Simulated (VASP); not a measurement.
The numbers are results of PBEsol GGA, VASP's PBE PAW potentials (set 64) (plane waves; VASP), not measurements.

Input for VASP

POSCAR:
```
Hg3MgTe4
1
    6.4957635890     0.0000000000     0.0000000000
   -0.0000000000     6.4957635890     0.0000000000
    0.0000000000    -0.0000000000     6.4957635890
Mg Te Hg
1 4 3
Direct
  0.0000000000   0.0000000000   0.0000000000
  0.2482597968   0.2482597968   0.2482597968
  0.7517402032   0.7517402032   0.2482597968
  0.7517402032   0.2482597968   0.7517402032
  0.2482597968   0.7517402032   0.7517402032
  0.5000000000   0.5000000000   0.0000000000
  0.5000000000   0.0000000000   0.5000000000
  0.0000000000   0.5000000000   0.5000000000
```

### INCAR
```
SYSTEM  =  Hg3MgTe4
PREC  =  Accurate; ENCUT  =  400; LREAL  =  .False.
LASPH  =  .True.; ICHARG  =  11
EDIFF  =  1E-7; NELM  =  100; ALGO  =  Normal
LMAXMIX  =  6
ISMEAR  =  0; SIGMA  =  0.05
GGA  =  PS
LWAVE  =  .False.; LCHARG  =  .False.; LORBIT  =  11
```

### KPOINTS
```
k-points along high-symmetry lines
15
Line-mode
Reciprocal
  0.000000   0.000000   0.000000 ! GAMMA
  0.000000   0.500000   0.000000 ! X

  0.000000   0.500000   0.000000 ! X
  0.500000   0.500000   0.000000 ! M

  0.500000   0.500000   0.000000 ! M
  0.000000   0.000000   0.000000 ! GAMMA

  0.000000   0.000000   0.000000 ! GAMMA
  0.500000   0.500000   0.500000 ! R

  0.500000   0.500000   0.500000 ! R
  0.000000   0.500000   0.000000 ! X

  0.500000   0.500000   0.500000 ! R
  0.500000   0.500000   0.000000 ! M
```

POTCAR, in this order: Mg Te Hg (PBE.64 set). Program: vasp_std. Read from the step before: CHGCAR.

The run wrote:

OSZICAR:
```
       N       E                     dE             d eps       ncg     rms          rms(c)
DAV:   1     0.346271081153E+03    0.34627E+03   -0.22680E+04  6676   0.114E+03
DAV:   2     0.304715761705E+01   -0.34322E+03   -0.33324E+03  7738   0.275E+02
DAV:   3    -0.184655995673E+02   -0.21513E+02   -0.21270E+02  7916   0.675E+01
DAV:   4    -0.188576718835E+02   -0.39207E+00   -0.38939E+00  8357   0.845E+00
DAV:   5    -0.188633254317E+02   -0.56535E-02   -0.56493E-02  8094   0.107E+00
DAV:   6    -0.188634673641E+02   -0.14193E-03   -0.14190E-03  8466   0.139E-01
DAV:   7    -0.188634703810E+02   -0.30169E-05   -0.30167E-05  8020   0.203E-02
DAV:   8    -0.188634704853E+02   -0.10433E-06   -0.10424E-06  7305   0.337E-03
DAV:   9    -0.188634704901E+02   -0.47603E-08   -0.48555E-08  5466   0.765E-04
   1 F= -.18863470E+02 E0= -.18861660E+02  d E =-.362124E-02
```

OUTCAR:
```
 val. band max:        2.4864277781   @ k =   0.0000   0.0000   0.0000

 cond. band min:       2.6787150048   @ k =   0.0000   0.0357   0.0000



 k-point     1 :       0.0000    0.0000    0.0000
  band No.  band energies     occupation
      1      -8.9710      2.00000
      2      -8.2158      2.00000
      3      -8.2158      2.00000
      4      -8.2158      2.00000
      5      -4.3795      2.00000
      6      -4.3795      2.00000
      7      -4.3795      2.00000
      8      -4.2195      2.00000
      9      -4.1940      2.00000
     10      -4.1940      2.00000
     11      -4.1368      2.00000
     12      -4.1368      2.00000
     13      -4.1368      2.00000
     14      -3.9336      2.00000
     15      -3.9336      2.00000
     16      -3.9105      2.00000
     17      -3.7057      2.00000
     18      -3.7057      2.00000
     19      -3.7057      2.00000
     20      -2.6734      2.00000
     21      -2.6734      2.00000
     22      -1.5368      2.00000
     23       0.5061      2.00000
     24       0.5061      2.00000
     25       0.5061      2.00000
     26       0.5698      2.00000
     27       0.5698      2.00000
     28       0.5698      2.00000
     29       2.4491      1.94088
     30       2.4864      1.59456
     31       2.4864      1.59456
     32       2.4864      1.59456
     33       4.2514      0.00000
     34       4.2514      0.00000
     35       5.0351      0.00000
     36       5.0351      0.00000
     37       5.0351      0.00000

 k-point     2 :       0.0000    0.0357    0.0000
  band No.  band energies     occupation
      1      -8.9689      2.00000
      2      -8.2185      2.00000
      3      -8.2158      2.00000
      4      -8.2158      2.00000
      5      -4.3795      2.00000
      6      -4.3791      2.00000
      7      -4.3791      2.00000
      8      -4.2185      2.00000
      9      -4.1945      2.00000
     10      -4.1940      2.00000
     11      -4.1380      2.00000
     12      -4.1380      2.00000
...
```

The density is held fixed in this step, so its total energy and stress have no physical meaning. The two band edges printed in OUTCAR don't enclose a gap: the 62 electrons fill 31 bands, and bands 31 and 32 are degenerate at Γ, so the gap is zero at this level. Unless said otherwise, spin-orbit coupling is left out, though it shifts the bands of the heavy elements here.

The structure was generated: Hg3MgTe4 was put into an ordered model structure (P-43m), which need not be its known phase. It was relaxed first.
